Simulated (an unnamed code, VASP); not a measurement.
# Cross-check of MoSe2 (2H-MoSe2, 1 layer) between VASP and the unnamed code

Aim: how closely do two programs agree when they are given the same cell, functional and k mesh? The structure shown is the start of the unnamed-code relaxation below; VASP solves that cell, so the two are compared at the walk's first step.

Main program and level: unnamed code; plane waves, with VASP 6.6.1 beside it; PBE and PBE with D3(BJ).

## Step 1: Starting point

The cell holds 3 atoms: 2 Se and 1 Mo. Cell: a = 3.320 Å, b = 3.320 Å, c = 20.531 Å, α = 90.0°, β = 90.0°, γ = 120.0°. Vacuum lies along c.

## Step 2: unnamed code: relaxation, PBE

The unnamed code runs on its default PAW (the set named soft_2) files.

The two programs are compared at the cell with which this relaxation starts, whose forces are those of its first step.

The input, input.yaml:

```yaml
crystal:
  lattice:
    - [3.32, 0.0, 0.0]
    - [-1.66, 2.8752043406, 0.0]
    - [0.0, 0.0, 20.5310636736]
  atoms:
    - { symbol: Se, position: [0.3333333333, 0.6666666667, 0.4140068014] }
    - { symbol: Mo, position: [0.0, 0.0, 0.5] }
    - { symbol: Se, position: [0.3333333333, 0.6666666667, 0.5859931986] }
kpoints:
  mp_grid: { grid: [12, 12, 1] }
hamiltonian:
  xc: pbe
scf:
  occupations: { method: fermi_dirac, width: 0.05 }
  convergence: { dr2_threshold: 1.0e-08 }
efield:
  axis: 3
  dipole_correction: true
  ramp_position: 0.97
  ramp_width: 0.04
relax:
  f_tol: 0.01
  cell: { fix: [c, alpha, beta] }
output:
  write_potential: true
  write_density: true
  volumetric_format: npy
```

Command:

```
dft run input.yaml --threads 4 --pin off --max-ram 16384MiB --backend cpu --events-out ev --progress --plain --runs-dir out
```

Numbers of over 12 decimals in the logs are rounded to 6 here.

The program printed:

```text
Warning: relax.cell: scf.convergence.dr2_threshold = 1e-8 eV is looser than the 3e-10 eV advised for a relaxation that steers and ends on the stress (1e-10 eV for each atom of the cell: 3). What an SCF threshold leaves in a stress goes as its square root, and in the free energy as the threshold itself, and one threshold admits the most on a small cell: [figures from the program's tests cut] Set scf.convergence.dr2_threshold to 3e-10 eV or tighter. The threshold is an SCF's pass mark: one that does not reach it within its budget of iterations ends unconverged, or closes short of it on a stop that the run arms, and scf.convergence.dr2_threshold's page says what that costs each kind of run
Engine: dft, aarch64-unknown-linux-gnu
Pseudopotentials: kind: paw
Pseudopotential: Se, paw, valence charge 16, recommended cutoff 420 eV (normal), Se.paw
Pseudopotential: Mo, paw, valence charge 14, recommended cutoff 420 eV (normal), Mo.paw
Functional definition: PBE
  parameter kappa = 0.804
  parameter beta = 0.066725
  exchange = pbe_x(kappa = kappa, mu = beta*pi^2/3)
  correlation = pbe_c(beta = beta)
Crystal: 3 atoms, lattice volume = 195.983 Å³
Basis set: ecut = 420 eV, 3897 PW (Γ), exchange–correlation on 48×48×288 points (8 copies of the dense FFT grid, shifted against one another)
Bands: 28, of which v1, the nominal top of the filled ones, is band 23 counted from 1 (22 counted from 0)
Symmetry: 6 space group operations
k-points: 19 of 144 (time reversal used)
Non-local potential: Se, projectors of the file, l = 0: 2, l = 1: 2, l = 2: 3, l = 3: 1
Non-local potential: Mo, projectors of the file, l = 0: 3, l = 1: 2, l = 2: 2, l = 3: 1
PAW form: soft (Blöchl's): semilocal exchange-correlation on the pseudo side does not see the compensation charge
PAW one-centre angular grid: Se, 590 points (default); XC on 64 Gauss nodes
PAW one-centre angular grid: Mo, 590 points (default); XC on 64 Gauss nodes
Initial density: superposition of atomic densities (neutral atoms: chi_scale 0, normalization atom), corrected by the library's trained network
Initial wavefunctions: pseudopotential atomic-orbital guess
Functional: x = pbe(κ = 0.804, μ = 0.219515), c = pbe(β = 0.066725)
SCF iter   1: F=—  HF=-15896.085316 eV  |F-HF|=—  |Δ(HF+E_count)|=         —  Δρ=3.28e-3  dr2=2.99e-2  ethr=1.77e-3  p=-0.000 e·Å  D=-2.88e-5 V/Å  ΔV_dip=0.00 eV  dr2_dipole=8.84e-8  V_vac-E_F(+/−)=4.43/4.43 eV  ⟨swp⟩=8.6  Hψ=2512  notcnv=0
efield: sawtooth ramp at fractional position 0.9700 (set: `efield.ramp_position`, or a place that a band, a saddle search or an elastic batch's reference lends), width 0.0400; the density the first Hamiltonian is built on has a dipole p = -0.000 e·Å; the dipole correction subtracts the counter field D = -2.88e-5 V/Å, which shifts the + side's vacuum level by +0.00 eV against the − side's; the planar-averaged density in the ramp window peaks in size at 2.1e-5 e/Å³
preconditioner: auto → none  [insulator: Δε(μ)=1.272 eV  Ē_g=7.961 eV  σ=0.050 eV  W_gap=1.00  n_scr=14 (ndim 8)  ℏωp=11.3 eV  f_vac=0.661  D(μ)=0.00/eV (n_scr^D=0)  ε∞_Penn≈3.0]
SCF iter   2: F=—  HF=-15896.119000 eV  |F-HF|=—  |Δ(HF+E_count)|=   3.37e-2  Δρ=6.46e-3  dr2=2.97e-1  ethr=6.51e-5  p=-0.000 e·Å  D=-2.31e-4 V/Å  ΔV_dip=0.00 eV  dr2_dipole=4.07e-6  V_vac-E_F(+/−)=4.84/4.83 eV  ⟨swp⟩=3.2  Hψ=1079  notcnv=0  defer=2
SCF iter   3: F=—  HF=-15896.088030 eV  |F-HF|=—  |Δ(HF+E_count)|=   3.10e-2  Δρ=1.36e-3  dr2=2.73e-3  ethr=6.51e-5  p=0.000 e·Å  D=1.06e-4 V/Å  ΔV_dip=-0.00 eV  dr2_dipole=1.60e-6  V_vac-E_F(+/−)=4.53/4.53 eV  ⟨swp⟩=2.6  Hψ=768  notcnv=0  defer=2
SCF iter   4: F=—  HF=-15896.089573 eV  |F-HF|=—  |Δ(HF+E_count)|=   1.54e-3  Δρ=2.77e-4  dr2=8.38e-4  ethr=5.94e-6  p=-0.002 e·Å  D=-1.48e-3 V/Å  ΔV_dip=0.03 eV  dr2_dipole=2.20e-4  V_vac-E_F(+/−)=4.56/4.53 eV  ⟨swp⟩=2.4  Hψ=775  notcnv=0  defer=2
SCF iter   5: F=—  HF=-15896.089845 eV  |F-HF|=—  |Δ(HF+E_count)|=   2.72e-4  Δρ=3.97e-4  dr2=3.54e-3  ethr=1.82e-6  p=0.004 e·Å  D=3.33e-3 V/Å  ΔV_dip=-0.07 eV  dr2_dipole=1.07e-3  V_vac-E_F(+/−)=4.52/4.59 eV  ⟨swp⟩=2.4  Hψ=710  notcnv=0  defer=2  recentre
SCF iter   6: F=—  HF=-15896.089517 eV  |F-HF|=—  |Δ(HF+E_count)|=   3.27e-4  Δρ=8.32e-5  dr2=1.08e-5  ethr=1.82e-6  p=-0.000 e·Å  D=-7.01e-5 V/Å  ΔV_dip=0.00 eV  dr2_dipole=6.88e-7  V_vac-E_F(+/−)=4.55/4.55 eV  ⟨swp⟩=2.0  Hψ=614  notcnv=0  defer=2
SCF iter   7: F=—  HF=-15896.089526 eV  |F-HF|=—  |Δ(HF+E_count)|=   8.56e-6  Δρ=2.08e-5  dr2=1.07e-6  ethr=2.35e-8  p=-0.000 e·Å  D=-9.31e-6 V/Å  ΔV_dip=0.00 eV  dr2_dipole=2.29e-8  V_vac-E_F(+/−)=4.56/4.56 eV  ⟨swp⟩=2.6  Hψ=791  notcnv=0  defer=2
[...]
Crystal: 3 atoms, lattice volume = 195.970 Å³
iter 1 solved again at ethr=4.94e-8 eV; its pass at ethr=3.10e-3 eV (dr2=2.27e-5 eV) is discarded
SCF iter   1: F=—  HF=-15896.226738 eV  |F-HF|=—  |Δ(HF+E_count)|=         —  Δρ=7.87e-5  dr2=2.17e-5  ethr=4.94e-8  p=0.000 e·Å  D=7.36e-6 V/Å  ΔV_dip=-0.00 eV  dr2_dipole=1.65e-11  V_vac-E_F(+/−)=4.59/4.59 eV  ⟨swp⟩=2.0  Hψ=2436  notcnv=0
[...]
SCF iter   7: F=-15896.226721 eV  HF=-15896.226721 eV  |F-HF|=1.04e-9  |Δ(HF+E_count)|=   3.00e-9  Δρ=6.00e-7  dr2=1.15e-9  ethr=2.17e-11  p=0.000 e·Å  D=4.47e-6 V/Å  ΔV_dip=-0.00 eV  dr2_dipole=2.68e-10  V_vac-E_F(+/−)=4.60/4.60 eV  ⟨swp⟩=8.0  Hψ=3180  notcnv=0
SCF 5 converged in 7 iterations: F = -15896.226721 eV  dr2 = 1.15e-9
relax step   5: F+E_penalty+E_count = -15896.22672148 eV  Δ(F+E_penalty+E_count) = -5.087e-5 eV  max|allowed force component| = 5.028e-4 eV/Å  Δτ_max = 0.0017 Å  P = -0.001 GPa  Ω = 195.970 Å³  energy of the carried Pulay correction = +4.879e-7 eV  fix = [c, alpha, beta]  reactions: c -0.002 GPa  (7 SCF iters, accepted)
Initial wavefunctions: pseudopotential atomic-orbital guess (no wavefunctions were taken with the density)
iter 1 solved again at ethr=1.35e-7 eV; its pass at ethr=3.10e-3 eV (dr2=6.20e-5 eV) is discarded
SCF iter   1: F=—  HF=-15896.226732 eV  |F-HF|=—  |Δ(HF+E_count)|=         —  Δρ=1.10e-6  dr2=3.08e-9  ethr=1.35e-7  p=0.000 e·Å  D=4.47e-6 V/Å  ΔV_dip=-0.00 eV  dr2_dipole=2.87e-10  V_vac-E_F(+/−)=4.60/4.60 eV  ⟨swp⟩=4.5  Hψ=4254  notcnv=0
efield: sawtooth ramp at fractional position 0.9700 (set: `efield.ramp_position`, or a place that a band, a saddle search or an elastic batch's reference lends), width 0.0400; the density the first Hamiltonian is built on has a dipole p = 0.000 e·Å; the dipole correction subtracts the counter field D = 4.47e-6 V/Å, which shifts the + side's vacuum level by -0.00 eV against the − side's; the planar-averaged density in the ramp window peaks in size at 1.7e-5 e/Å³
eigensolver tolerance schedule: the retry pair's looser diagonalisation over-reported the residual by 20155.20 of it (diagonalisation noise at 7.11 of the residual, at the tolerance the schedule requests for it); recorded, not acted on — ethr = c·dr2/N_el stays at c = 1.0e-1
preconditioner: auto → none  [insulator: Δε(μ)=1.449 eV  Ē_g=8.280 eV  σ=0.050 eV  W_gap=1.00  n_scr=14 (ndim 8)  ℏωp=11.3 eV  f_vac=0.671  D(μ)=0.00/eV (n_scr^D=0)  ε∞_Penn≈2.8]
SCF iter   2: F=—  HF=-15896.226721 eV  |F-HF|=—  |Δ(HF+E_count)|=   1.14e-5  Δρ=1.22e-6  dr2=2.93e-8  ethr=6.69e-12  p=0.000 e·Å  D=1.60e-5 V/Å  ΔV_dip=-0.00 eV  dr2_dipole=7.09e-9  V_vac-E_F(+/−)=4.60/4.60 eV  ⟨swp⟩=15.3  Hψ=4345  notcnv=0
SCF iter   3: F=-15896.226721 eV  HF=-15896.226721 eV  |F-HF|=7.77e-9  |Δ(HF+E_count)|=   2.71e-9  Δρ=7.23e-7  dr2=6.48e-9  ethr=6.69e-12  p=0.000 e·Å  D=1.70e-6 V/Å  ΔV_dip=-0.00 eV  dr2_dipole=1.62e-9  V_vac-E_F(+/−)=4.60/4.60 eV  ⟨swp⟩=7.0  Hψ=3163  notcnv=0
SCF 6 converged in 3 iterations: F = -15896.226721 eV  dr2 = 6.48e-9
relax step   6: F+E_penalty+E_count = -15896.22672106 eV  Δ(F+E_penalty+E_count) = +4.207e-7 eV  max|allowed force component| = 5.009e-4 eV/Å  Δτ_max = 0.0000 Å  P = -0.001 GPa  Ω = 195.970 Å³  fix = [c, alpha, beta]  reactions: c -0.001 GPa  stress off target by 6.32e-4 GPa on what of the cell is left free  SCF on the basis re-selected at this cell (its energy is not comparable with the rows above)  (3 SCF iters)
basis re-selected at this cell: Δ(F+E_penalty+E_count) = +4.207e-7 eV, ΔP = +0.000 GPa vs the last step (what re-selecting the basis moved, of the pressure what is left beyond the Pulay correction that the steps carried, after the strain that the cell walked since its last selection, with what the two solves' SCF thresholds leave and, on support functions, any second-order correction that the steps lacked; it is no m [...]
SCF converged after 3 iterations
Free energy (F): -15896.226721 eV
Harris-Foulkes:  -15896.226721 eV  (|F-HF|=7.77e-9)
Internal energy: -15896.226721 eV  (E = F + TS)
E sigma→0 (E₀):  -15896.226721 eV
Entropy (-TS):   -0.000000 eV (-0.000 meV/atom)
Fermi energy:    0.772180 eV
Dipole field:    D = 0.000056 V/Å  (p = 0.000061 e·Å, saw-weighted, corrected)
Work function:   Φ+ = 4.5947 eV   Φ− = 4.5958 eV
Levels:          The Fermi level and band energies are counted from a zero that moves with the ramp; work functions are not
--- Per-component energies (eV) ---
  E_band       = -1364.431980
  E_kinetic    = 678.045662
  E_local      = -44188.859756  (includes V_loc(G=0)·N_el)
  E_nonlocal   = -1047.948549
  E_hartree    = 21663.319992
  E_xc         = -392.171432
  E_vxc        = -425.728746  (∫ρ·V_xc dr)
  E_paw        = -7024.175825  (= ΣΔE_a)
  E_vpaw       = 293.424761  (= ΣTr[D̂ρ^β])
  E_aug_tail   = -0.001129  (compensation charges beyond the density's cutoff)
  E_efield     = 0.000000  (sawtooth field / dipole correction)
  E_vefield    = -0.000532  (∫n·V_field dr)
  E_ewald      = 14415.564315
  E_smearing   = -0.000000  (= −TS)
  E_closure    = 0.000000  (closes the sum)
  Σ components = -15896.226721   (vs F -15896.226721, Δ=0.00e0)
--- Forces (eV/Å), atoms counted from 1 ---
  atom   1  Se     0.00000000     0.00000000     0.00049568
  atom   2  Mo    -0.00000000    -0.00000000    -0.00002823
  atom   3  Se     0.00000000     0.00000000    -0.00048321
  max |Σ_I F_I| component: 1.58e-5 eV/Å
--- Stress (GPa, compression-positive) ---
       -0.000632       0.000000       0.000000
        0.000000      -0.000632      -0.000000
        0.000000      -0.000000      -0.001381
  P = ⅓ Tr σ = -0.0009 GPa (-0.009 kbar)
--- Band table (eV; the first three rows and the last of 19) ---
  k-point 0: bands = [... 19 lower, -1.7709, -1.1055, -1.1055, -0.2042, 2.8740, 2.8740, 3.1081, 3.1081, ... 1 higher]
  k-point 1: bands = [... 19 lower, -1.9864, -1.2586, -0.9528, -0.2353, 2.6068, 2.6979, 2.9668, 3.0164, ... 1 higher]
  k-point 2: bands = [... 19 lower, -1.7261, -1.6230, -0.9681, -0.3976, 2.1048, 2.3467, 2.6322, 3.3369, ... 1 higher]
  k-point 18: bands = [... 19 lower, -3.3359, -2.8624, -2.0578, 0.0478, 1.4963, 2.6323, 3.0893, 4.3727, ... 1 higher]
--- Relaxed structure (5 steps of the walk, 4 accepted, 1 SCFs on fresh bases) ---
  F+E_penalty+E_count = -15896.22672106 eV   max|allowed force component| = 5.009e-4 eV/Å   (the final SCF, on the basis selected at the relaxed cell)
  cell:  # Å, volume = 195.9704 Å³
    - [3.319894, 0.0, 0]
    - [-1.659947, 2.875112, 0]
    - [0, 0, 20.5310636736]
  atoms:
    - { symbol: Se, position: [0.333333, 0.666667, 0.418712] }
    - { symbol: Mo, position: [0, -2.8783559898885975e-17, 0.500000] }
    - { symbol: Se, position: [0.333333, 0.666667, 0.581288] }
```

Elapsed: 14 s, on 4 threads of Arm Neoverse V1, shared host; peak memory 0.52 GiB.

The column dr2 measures how far the density is from self-consistency, as an energy; F and HF (Harris–Foulkes) agree once it is small.

## Step 3: VASP: single point, PBE, start cell

The same cell, functional, mesh and smearing now go to VASP, with its own data sets.

Lines of VASP's logs that name or quote its potential files are left out.

The input, INCAR:

```
SYSTEM = MoSe2
PREC = Accurate
ENCUT = 400
EDIFF = 1E-06
NELM = 120
ISMEAR = -1
SIGMA = 0.05
LREAL = .FALSE.
ALGO = Normal
GGA = PE
NBANDS = 19
LASPH = .TRUE.
LORBIT = 11
LWAVE = .FALSE.
LCHARG = .FALSE.
ISIF = 2
LDIPOL = .TRUE.
IDIPOL = 3
DIPOL = 0.5 0.5 0.5
LVHAR = .TRUE.
GGA_COMPAT = .FALSE.
EFERMI = MIDGAP
NELMDL = -8
KPAR = 2
```

The input, POSCAR:

```
MoSe2
1.0
    3.3200000000      0.0000000000      0.0000000000
   -1.6600000000      2.8752040000      0.0000000000
    0.0000000000      0.0000000000     20.5310640000
Se Mo
2 1
Direct
    0.3333333913      0.6666667826      0.4140067948
    0.3333333913      0.6666667826      0.5859932052
    0.0000000000      0.0000000000      0.5000000000
```

The input, KPOINTS:

```
Automatic mesh
0
Gamma
12 12 1
0 0 0
```

PAW data sets: Se and Mo_sv (PBE family, release 64).

Command:

```
mpirun -np 2 vasp_std
```

The program printed:

```text
[banner, memory and clock lines left out]
running    2 mpi-ranks, on    1 nodes
 distrk:  each k-point on    1 cores,    2 groups
 distr:  one band on    1 cores,    1 groups

 POSCAR found type information on POSCAR SeMo
 POSCAR found :  2 types and       3 ions
 LDA part: xc-table for (Slater+PW92), standard interpolation
 POSCAR, INCAR and KPOINTS ok, starting setup
 FFT: planning ... GRIDC
 FFT: planning ... GRID_SOFT
 FFT: planning ... GRID
 WAVECAR not read
 entering main loop
       N       E                     dE             d eps       ncg     rms          rms(c)
DAV:   1     0.118626506820E+03    0.11863E+03   -0.12040E+04  1018   0.871E+02
DAV:   2    -0.132297616460E+02   -0.13186E+03   -0.12928E+03  1060   0.202E+02
DAV:   3    -0.209055383145E+02   -0.76758E+01   -0.76283E+01   919   0.444E+01
DAV:   4    -0.210048125178E+02   -0.99274E-01   -0.99077E-01   951   0.530E+00
DAV:   5    -0.210062185631E+02   -0.14060E-02   -0.14059E-02   900   0.597E-01
DAV:   6    -0.210062469971E+02   -0.28434E-04   -0.28434E-04   954   0.857E-02
DAV:   7    -0.210062478489E+02   -0.85180E-06   -0.85175E-06   908   0.132E-02
DAV:   8    -0.210062478776E+02   -0.28692E-07   -0.28650E-07   784   0.238E-03    0.148E+01
DAV:   9    -0.204855222595E+02    0.52073E+00   -0.11927E+01   753   0.185E+01    0.537E+00
DAV:  10    -0.201653568812E+02    0.32017E+00   -0.86908E+00   772   0.145E+01    0.460E+00
DAV:  11    -0.198632506426E+02    0.30211E+00   -0.14158E+00   769   0.634E+00    0.965E-01
DAV:  12    -0.198603572045E+02    0.28934E-02   -0.84755E-02   864   0.168E+00    0.746E-01
DAV:  13    -0.198558837483E+02    0.44735E-02   -0.19877E-02   847   0.847E-01    0.162E-01
DAV:  14    -0.198551256484E+02    0.75810E-03   -0.81077E-04   952   0.174E-01    0.614E-02
[...]
DAV:  18    -0.198553991686E+02   -0.12297E-03   -0.10982E-05   888   0.131E-02    0.102E-02
DAV:  19    -0.198554759928E+02   -0.76824E-04   -0.60176E-06   868   0.107E-02    0.338E-03
DAV:  20    -0.198555032750E+02   -0.27282E-04   -0.10638E-06   743   0.417E-03    0.260E-03
DAV:  21    -0.198555094491E+02   -0.61741E-05   -0.14037E-06   777   0.332E-03    0.865E-04
DAV:  22    -0.198555173079E+02   -0.78588E-05   -0.35411E-07   679   0.251E-03    0.984E-04
DAV:  23    -0.198555239409E+02   -0.66330E-05   -0.28538E-07   670   0.146E-03    0.355E-04
DAV:  24    -0.198555258056E+02   -0.18647E-05   -0.49944E-08   551   0.927E-04    0.276E-04
DAV:  25    -0.198555263401E+02   -0.53452E-06   -0.12129E-08   448   0.428E-04
   1 F= -.19855526E+02 E0= -.19855526E+02  d E =-.243343E-06
```

Parts of OUTCAR (step 3):

```text
ion  position               nearest neighbor table
   1  0.333  0.667  0.414-   3 2.61   3 2.61   3 2.61
   2  0.333  0.667  0.586-   3 2.61   3 2.61   3 2.61
   3  0.000  0.000  0.500-   1 2.61   2 2.61   1 2.61   2 2.61   1 2.61   2 2.61

  LATTYP: Found a hexagonal cell.
 ALAT       =     3.3200000000
 C/A-ratio  =     6.1840554217

 Subroutine GETGRP returns: Found 12 space group operations
 (whereof 12 operations were pure point group operations)

The static configuration has the point symmetry D_3h.

 Found     19 irreducible k-points:

   k-points           NKPTS =     19   k-points in BZ     NKDIM =     19   number of bands    NBANDS=     19

   dimension x,y,z NGX =    24 NGY =   24 NGZ =  140
   dimension x,y,z NGXF=    48 NGYF=   48 NGZF=  280

   ENCUT  =  400.0 eV  29.40 Ry    5.42 a.u.   5.41  5.41 33.48*2*pi/ulx,y,z

   NELECT =      26.0000    total number of electrons

 k-points in reciprocal lattice and weights: Automatic mesh
   0.00000000  0.00000000  0.00000000       0.007
   0.08333333 -0.00000000  0.00000000       0.042
   0.16666667  0.00000000  0.00000000       0.042
   0.25000000  0.00000000  0.00000000       0.042
   0.33333333 -0.00000000  0.00000000       0.042
   0.41666667  0.00000000  0.00000000       0.042
   0.50000000  0.00000000  0.00000000       0.021
   0.08333333  0.08333333  0.00000000       0.042
   0.16666667  0.08333333  0.00000000       0.083
[...]
0.33333333  0.25000000  0.00000000       0.083
   0.33333333  0.33333333  0.00000000       0.014

 dipolmoment           0.000000      0.000000     -0.000000 electrons x Angstroem

 average (electrostatic) potential at core
       1 -59.8260       2 -59.8260       3 -83.4330

 E-fermi :  -1.0643

 k-point     1 :       0.0000    0.0000    0.0000
  band No.  band energies     occupation
    ...
      9      -3.4459      2.00000
     10      -3.4459      2.00000
     11      -2.5703      2.00000
     12      -2.5703      2.00000
     13      -2.2456      2.00000
     14       1.0012      0.00000
     15       1.0012      0.00000
     16       1.0845      0.00000
     17       1.0845      0.00000
     18       2.7467      0.00000
    ...

 k-point     2 :       0.0833   -0.0000    0.0000
  band No.  band energies     occupation
    ...
      9      -3.6975      2.00000
     10      -3.3563      2.00000
     11      -2.7204      2.00000
     12      -2.5744      2.00000
     13      -2.2521      2.00000
     14       0.6596      0.00000
     15       0.7176      0.00000
     16       0.9558      0.00000
     17       1.1183      0.00000
     18       2.9777      0.00000
    ...

 k-point     3 :       0.1667    0.0000    0.0000
  band No.  band energies     occupation
    ...
      9      -4.3377      2.00000
     10      -3.1085      2.00000
     11      -3.0778      2.00000
     12      -2.7931      2.00000
     13      -2.3373      2.00000
     14       0.0397      0.00000
     15       0.4284      0.00000
     16       0.6539      0.00000
     17       1.3731      0.00000
     18       3.3953      0.00000
    ...

  Total       -1.5766627     -1.5766624     -4.8110444      0.0000000      0.0000000      0.0000000
  in kB      -12.8893548    -12.8893518    -39.3307061      0.0000000      0.0000000      0.0000000
  external PRESSURE =     -21.7031376 kB  Pullay stress =       0.0000000 kB

  energy-cutoff  :      400.00
  volume of cell :      195.98
      direct lattice vectors                 reciprocal lattice vectors
     3.320000000  0.000000000  0.000000000     0.301204819  0.173900704  0.000000000
    -1.660000000  2.875204000  0.000000000     0.000000000  0.347801408  0.000000000
     0.000000000  0.000000000 20.531064000     0.000000000  0.000000000  0.048706682

 POSITION                                       TOTAL-FORCE (eV/Angst)
 -----------------------------------------------------------------------------------
      0.00000      1.91680      8.50000         0.000000      0.000000      1.329413
      0.00000      1.91680     12.03106        -0.000000     -0.000000     -1.329413
      0.00000      0.00000     10.26553         0.000000     -0.000000      0.000000
 -----------------------------------------------------------------------------------
    total drift:                                0.000000     -0.000226     -0.000000

  FREE ENERGIE OF THE ION-ELECTRON SYSTEM (eV)
  ---------------------------------------------------
  free  energy   TOTEN  =       -19.8555263401 eV

  energy  without entropy=      -19.8555260968  energy(sigma->0) =      -19.85552622

 vacuum level on the upper side and lower side of the slab         3.496         3.496

 total charge
# of ion       s       p       d       tot
------------------------------------------
    1        1.479   2.284   0.051   3.814
    2        1.479   2.284   0.051   3.814
    3        2.253   6.157   3.830  12.240
--------------------------------------------------
tot          5.211  10.725   3.931  19.868

[... 3 further parts left out ...]
```

This run has no spin polarisation, so a moment on Mo, if there is one, isn't seen.

(Part 1 of 2 ends here.)

[Lines on the potential files, build, host, timing and source positions are cut from VASP's logs without a mark.]

[Logs are printed without paths, hosts, clocks, repeated set-up lines and the standing remarks that a program may print on its own settings, such as how far it seeks lower states.]

[Hosts, paths, dates, database ids (printed as entryN), source tags and the programs' standing remarks are cut or masked in the printed files.]

[VASP runs that did not converge can be left out without a line of their own.]
